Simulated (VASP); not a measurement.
These are PBE GGA, VASP's PBE PAW potentials (set 64) (plane waves; VASP) values and carry that method's errors.

A VASP calculation is set up with these files.

### INCAR
```
! general
SYSTEM =Hg atom
PREC   =Normal
ENCUT  =520   ! plane-wave cut-off (eV)
LREAL  =F   ! projection in real space or not
LASPH  =T
ISYM   =0

! electronic loop
EDIFF  =1E-6
NELM   =200
ALGO   =All   ! all-band CG
LMAXMIX=6   ! l cut-off of mixed one-centre charges

! smearing
ISMEAR =0   ! Gaussian
SIGMA  =0.01

! functional
GGA    =PE   ! PBE

! spin
ISPIN  =2   ! spin-polarised
MAGMOM =0
NUPDOWN=0

! output
LWAVE  =F
LCHARG =F
LORBIT =10
```

KPOINTS:
```
kpoints
0
Gamma
1 1 1
```

### POSCAR
```
Hg atom
1
   12.0000000000     0.0000000000     0.0000000000
    0.0000000000    12.5000000000     0.0000000000
    0.0000000000     0.0000000000    13.0000000000
Hg
1
Direct
  0.0000000000   0.0000000000   0.0000000000
```

POTCAR, in this order: Hg (PBE.64 set). Program: vasp_gam. Read from the step before: WAVECAR.

Output of the run:

### OSZICAR
```
       N       E                     dE             d eps       ncg     rms           ort
SDA:   1    -0.106862785522E-01   -0.10686E-01    0.00000E+00    10   0.746E-09   0.000E+00
SDA:   2    -0.106862841458E-01   -0.55936E-08   -0.57211E-08    10   0.202E-07  -0.341E-08
   1 F= -.10686284E-01 E0= -.10686284E-01  d E =-.185408E-18  mag=    -0.0000
```

OUTCAR:
```
------------------------ aborting loop because EDIFF is reached ----------------------------------------
  FORCE on cell =-STRESS in cart. coord.  units (eV):
  Direction    XX          YY          ZZ          XY          YZ          ZX
  --------------------------------------------------------------------------------------
  Total       -0.0146404     -0.0130150     -0.0155982      0.0000087      0.0000031     -0.0000133
  in kB       -0.0120290     -0.0106935     -0.0128159      0.0000071      0.0000025     -0.0000110
  external PRESSURE =      -0.0118461 kB  Pullay stress =       0.0000000 kB
  volume of cell :     1950.00
      direct lattice vectors                 reciprocal lattice vectors
    12.000000000  0.000000000  0.000000000     0.083333333  0.000000000  0.000000000
     0.000000000 12.500000000  0.000000000     0.000000000  0.080000000  0.000000000
     0.000000000  0.000000000 13.000000000     0.000000000  0.000000000  0.076923077
 POSITION                                       TOTAL-FORCE (eV/Angst)
 -----------------------------------------------------------------------------------
      0.00000      0.00000      0.00000         0.000049      0.000100     -0.000039
 -----------------------------------------------------------------------------------
    total drift:                                0.000049      0.000100     -0.000039
  FREE ENERGIE OF THE ION-ELECTRON SYSTEM (eV)
  ---------------------------------------------------
  free  energy   TOTEN  =        -0.0106862841 eV

  energy  without entropy=       -0.0106862841  energy(sigma->0) =       -0.01068628

 total charge

# of ion       s       p       d       tot
------------------------------------------
    1        1.062   0.000   9.376  10.438

 magnetization (x)

# of ion       s       p       d       tot
------------------------------------------
    1       -0.000  -0.000   0.000  -0.000
```
(Selected blocks of OUTCAR.)

OUTCAR:
```
 val. band max:       -6.7336891813   @ k =   0.0000   0.0000   0.0000

 cond. band min:      -0.9575016986   @ k =   0.0000   0.0000   0.0000


 Fermi energy:        -6.6721668507

 spin component 1

 k-point     1 :       0.0000    0.0000    0.0000
  band No.  band energies     occupation
      1      -9.7775      1.00000
      2      -9.7775      1.00000
      3      -9.7775      1.00000
      4      -9.7775      1.00000
      5      -9.7775      1.00000
      6      -6.7337      1.00000
      7      -0.9575      0.00000
      8      -0.9537      0.00000
      9      -0.9487      0.00000
     10      -0.1102      0.00000

 Fermi energy:        -6.6721668507

 spin component 2

 k-point     1 :       0.0000    0.0000    0.0000
  band No.  band energies     occupation
      1      -9.7775      1.00000
      2      -9.7775      1.00000
      3      -9.7775      1.00000
      4      -9.7775      1.00000
      5      -9.7775      1.00000
      6      -6.7337      1.00000
      7      -0.9575      0.00000
      8      -0.9537      0.00000
      9      -0.9487      0.00000
     10      -0.1102      0.00000
```

The atom is in its closed-shell ground state, with the 5d and 6s shells full. Unless said otherwise, spin-orbit coupling is left out, though it shifts the bands of the heavy elements here.

The cell is a free atom in a box.
